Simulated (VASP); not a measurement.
Here is the system:

```
ZnSe
1.0
    0.00000     2.86715     2.86715
    2.86715     0.00000     2.86715
    2.86715     2.86715     0.00000
Zn Se
1 1
Direct
  0.03488   0.96512   0.96512
  0.25000   0.25000   0.25000
```

The numbers are results of PBE GGA, VASP's PBE PAW potentials (set 64) (plane waves; VASP), not measurements. Settings: 480 eV cut-off, 8×8×8 Γ-centred mesh, Gaussian smearing of 0.050 eV, potentials Zn Se.

Task: Which forces act on the atoms, in eV/Å?

Result: 
| atom | Fx | Fy | Fz |
|---|---|---|---|
| Zn1 | 0.990 | 0.000 | 0.000 |
| Se2 | -0.990 | 0.000 | 0.000 |

Task: Give the stress tensor in GPa (positive for a compressed cell).

Result: 
```
 0.55   0.00   0.00
 0.00   1.41  -3.26
 0.00  -3.26   1.41
```
The pressure is its mean diagonal, 1.12 GPa.

The compound is ZnSe in the zinc blende structure. This cell was strained or had an atom moved on purpose.
